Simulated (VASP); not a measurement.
Here is a VASP 6.6.1 calculation.

File INCAR:

```
PREC     = Accurate       # precision mode
ENCUT    = 520            # plane-wave cutoff, eV
EDIFF    = 1E-6           # SCF threshold, eV
ISMEAR   = 0              # smearing method
SIGMA    = 0.1            # smearing width, eV
LREAL    = False          # projectors in reciprocal space
LASPH    = True           # aspherical terms in the spheres
NELM     = 100            # most SCF steps
ALGO     = Fast           # electronic algorithm
ISIF     = 2              # what is computed and relaxed
LWAVE    = False          # write WAVECAR
LCHARG   = False          # write CHGCAR
GGA      = PE             # functional
NBANDS   = 54             # bands
```

Contents of KPOINTS:

```
regular mesh
0
Gamma
  3 2 3
```

POSCAR

```
CaSc7
1.0
   -2.3505730000      4.5562170000      2.2707450000
    4.6523830000     -0.0364410000      4.5656080000
    2.2535640000      4.4956490000     -2.2466170000
Sc Ca
7 1
Direct
    1.0132323439      0.9753672746      0.0629844386
    0.9681208671      0.5412246646      0.0614747760
    0.4728247576      0.4714215160      0.5351033572
    0.4704235331      0.8210313106      0.0192511700
    0.4913403384     -0.0097691215      0.5174017813
    0.0119211135      0.2699337229      0.5274233987
    0.0171548125      0.7535146713      0.5619657539
    0.5206801361      0.2463523630      0.0138172795
```

Potentials or basis: VASP PAW PBE potentials, release 64 (Sc_sv, Ca_sv).

Launch:

```sh
$ cat potpaw_PBE.64/Sc_sv/POTCAR potpaw_PBE.64/Ca_sv/POTCAR > POTCAR
$ mpirun -np 1 vasp_std > vasp.out
```

Problem. What does it give for the band gap on the k mesh?

Solution. None (metal or under the smearing width).

Problem. Estimate the pressure.

Solution. 5.9 GPa.

Problem. What does it give for the largest force?

Solution. 2.826 eV/Å.

Forces on the atoms (eV/Å):
```
Sc   1.301 -0.929  0.818
Sc  -0.565  0.243 -0.106
Sc   0.850  0.377  1.038
Sc  -2.204  0.848 -1.552
Sc  -0.227  0.294  0.214
Sc  -0.266 -0.175 -0.789
Sc   0.154 -0.597 -0.360
Ca   0.957 -0.062  0.737
```

Caveat: the k mesh is coarse (spacing up to 0.48 Å⁻¹), so the values aren't converged.

Timing: the PBE single point behind this (8 atoms in its input) needed 5.5 min (wall time) on one MPI rank of Intel Xeon Platinum 8488C (Sapphire Rapids). The host was shared, so the time is rough.
